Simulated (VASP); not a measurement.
Output of a VASP run:

File OSZICAR:
```
       N       E                     dE             d eps       ncg     rms          rms(c)
DAV:   1     0.166959755876E+03    0.16696E+03   -0.78528E+03  1928   0.351E+02
DAV:   2    -0.982533794096E+00   -0.16794E+03   -0.15827E+03  2280   0.145E+02
DAV:   3    -0.107697347046E+02   -0.97872E+01   -0.96598E+01  3304   0.265E+01
DAV:   4    -0.108712915751E+02   -0.10156E+00   -0.10153E+00  2536   0.248E+00
DAV:   5    -0.108725778851E+02   -0.12863E-02   -0.12863E-02  2688   0.243E-01    0.517E+00
DAV:   6    -0.949871925175E+01    0.13739E+01   -0.17728E+00  2376   0.288E+00    0.514E+00
DAV:   7    -0.940959900138E+01    0.89120E-01   -0.39898E-01  2408   0.116E+00    0.313E+00
DAV:   8    -0.941516289865E+01   -0.55639E-02   -0.50453E-02  2376   0.495E-01    0.403E-01
DAV:   9    -0.941574293590E+01   -0.58004E-03   -0.12316E-02  2496   0.223E-01    0.426E-01
DAV:  10    -0.942002318092E+01   -0.42802E-02   -0.38808E-03  2160   0.117E-01    0.825E-02
DAV:  11    -0.942061955436E+01   -0.59637E-03   -0.67534E-04  2248   0.699E-02    0.523E-02
DAV:  12    -0.942076981685E+01   -0.15026E-03   -0.23318E-04  2216   0.284E-02    0.422E-02
DAV:  13    -0.942077068810E+01   -0.87125E-06   -0.12042E-05  2536   0.795E-03    0.113E-02
DAV:  14    -0.942077422862E+01   -0.35405E-05   -0.93992E-06  2208   0.491E-03    0.345E-03
DAV:  15    -0.942077408205E+01    0.14657E-06   -0.39513E-07  2248   0.144E-03    0.314E-03
DAV:  16    -0.942077425744E+01   -0.17540E-06   -0.32057E-08  2064   0.522E-04    0.146E-04
DAV:  17    -0.942077426740E+01   -0.99637E-08   -0.23606E-09  1488   0.159E-04
   1 F= -.94207743E+01 E0= -.94207743E+01  d E =-.377613E-28
 imaginary and real dielectric function
```

**OUTCAR**
```
------------------------ aborting loop because EDIFF is reached ----------------------------------------
  FORCE on cell =-STRESS in cart. coord.  units (eV):
  Direction    XX          YY          ZZ          XY          YZ          ZX
  --------------------------------------------------------------------------------------
  Total        0.0434344      0.0434344      0.0434344      0.0000000      0.0000000     -0.0000000
  in kB        0.6706285      0.6706285      0.6706285      0.0000000      0.0000000     -0.0000000
  external PRESSURE =       0.6706285 kB  Pullay stress =       0.0000000 kB
  volume of cell :      103.77
      direct lattice vectors                 reciprocal lattice vectors
     0.000000000  3.729729823  3.729729823    -0.134057968  0.134057968  0.134057968
     3.729729823  0.000000000  3.729729823     0.134057968 -0.134057968  0.134057968
     3.729729823  3.729729823  0.000000000     0.134057968  0.134057968 -0.134057968
  FREE ENERGIE OF THE ION-ELECTRON SYSTEM (eV)
  ---------------------------------------------------
  free  energy   TOTEN  =        -9.4207742674 eV

  energy  without entropy=       -9.4207742674  energy(sigma->0) =       -9.42077427

 plasma frequency squared (from intraband transitions) (eV^2)
  --------------------------------------------------------------------------------------
       0.000       0.000       0.000
       0.000       0.000      -0.000
       0.000       0.000       0.000

 plasma frequency squared (from interband transitions, int dw w eps(2)(w)) (eV^2)
  --------------------------------------------------------------------------------------
     245.019       0.000       0.000       0.000      -0.000      -0.000
       0.000      -0.000     245.019       0.000       0.000       0.000
      -0.000       0.000       0.000      -0.000     245.019       0.000
```
(Selected blocks of OUTCAR.)

File POSCAR:
```
K2S
1
    0.0000000000     3.7297298228     3.7297298228
    3.7297298228     0.0000000000     3.7297298228
    3.7297298228     3.7297298228    -0.0000000000
K S
2 1
Direct
  0.2500000000   0.2500000000   0.2500000000
  0.7500000000   0.7500000000   0.7500000000
  0.0000000000   0.0000000000   1.0000000000
```

Task: Write an INCAR and KPOINTS that could have produced this output.

Result: One answer among several that fit: the input of the run itself, PBE GGA, plane waves, VASP's PBE PAW potentials (set 64).

File KPOINTS:
```
K-points
0
G
 7 7 7
```

**INCAR**
```
LOPTICS = T
PREC = Accurate
LREAL = F   # projection in real space or not
SYSTEM = K2S
ENCUT = 400   # plane-wave cut-off (eV)
LASPH = T   # aspherical one-centre terms
GGA = PE   # PBE
CSHIFT = 0.1
LCHARG = F
NEDOS = 1001   # DOS grid
ISMEAR = 0
ALGO = Normal
SIGMA = 0.01   # width (eV)
EDIFF = 1E-7   # SCF stop (eV)
NBANDS = 48
LWAVE = F
NELM = 100   # most electronic steps
```

POTCAR, in this order: K_sv S (PBE.64 set). Program: vasp_std.

The dielectric response may not be converged in the k-mesh; for small gaps it tends to come out too large.

The compound is K2S in the antifluorite structure. It was relaxed first.
